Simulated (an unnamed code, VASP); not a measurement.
## One calculation of Mo2C, two programs

Contents of INCAR:

```
  ALGO = Fast
  DIPOL = 0.5 0.5 0.397
  EDIFF = 1E-6
  ENCUT = 520
  GGA = PE
  IDIPOL = 3
  ISIF = 2
  ISMEAR = 0
  IVDW = 12
  LASPH = True
  LCHARG = False
  LDIPOL = True
  LREAL = False
  LWAVE = False
  NBANDS = 41
  NELM = 60
  PREC = Accurate
  SIGMA = 0.1
```

Contents of KPOINTS:

```
k-points
0
Gamma
  12 12 1
```

The input POSCAR:

```
Mo2C
1.0
    2.8837299939      0.0000000000      0.0000000000
   -1.4418649969      2.4973834324      0.0000000000
    0.0000000000      0.0000000000     22.5975465397
Mo C
4 2
Direct
    0.3333333333      0.6666666667      0.3119264854
    0.6666666667      0.3333333333      0.1991366626
    0.0000000000      1.3333333333      0.5950887861
    0.3333333333      1.0000000000      0.4822989633
    0.0000000000      0.0000000000      0.2555315740
   -0.3333333333      0.6666666667      0.5386938747
```

Input for the unnamed code:

```yaml
crystal:
  lattice:
    - [2.8837299939, 0.0, 0.0]
    - [-1.4418649969, 2.4973834324, 0.0]
    - [0.0, 0.0, 22.5975465397]
  atoms:
    - { symbol: Mo, position: [0.3333333333, 0.6666666667, 0.3119264854] }
    - { symbol: Mo, position: [0.6666666667, 0.3333333333, 0.1991366626] }
    - { symbol: C, position: [0.0, 0.0, 0.255531574] }
    - { symbol: Mo, position: [0.0, 1.3333333333, 0.5950887861] }
    - { symbol: Mo, position: [0.3333333333, 1.0, 0.4822989633] }
    - { symbol: C, position: [-0.3333333333, 0.6666666667, 0.5386938747] }
basis:
  ecutwfc: 420
kpoints:
  mp_grid: { grid: [12, 12, 1] }
hamiltonian:
  xc: pbe
  dispersion: d3bj
scf:
  occupations: { method: gaussian, width: 0.1 }
output:
  forces: true
  eigenvalues: true
efield:
  axis: 3
  dipole_correction: true
  ramp_width: 0.04
```

Alike in both runs: task single point; functional PBE; dispersion D3(BJ); k mesh 12 × 12 × 1; occupations gaussian, width 0.1 eV; no spin polarisation.

```csv
,VASP,unnamed code
version,VASP 6.6.1,unnamed code
potentials or method,"VASP PAW PBE potentials, release 64 (Mo_sv, C)","scalar-relativistic, plane waves, PAW"
plane-wave cutoff (eV),520,420
valence electrons in the cell,64,64
```

|  | VASP | unnamed code | unnamed code less VASP |
| --- | --- | --- | --- |
| gap on the k mesh at the Fermi level (eV) | none | none | - |
| rms of the force components (eV/Å) | 0.291 | 0.283 | -0.0078 |
| work function, face that differs most (eV) | 4.72 | 4.91 | +0.197 |

A gap of «none» marks a metal or a gap that the smearing closes.

How long it took:

|  | unnamed code | VASP |
| --- | --- | --- |
| wall time | 38 s | not given |
| run on | 1 thread | 1 core |
| processor | Arm Neoverse V2 | Intel Xeon Platinum 8375C (Ice Lake) |
| launch command | `dft run input.yaml --threads 1 --pin off --max-ram 3072MiB --backend cpu --events-out ev --progress --plain --runs-dir out` | `mpirun -np 1 vasp_std > vasp.out` |

Each run was timed once on a shared host, so it is rough. A time includes anything else that the run computed. The unnamed code was a development build.
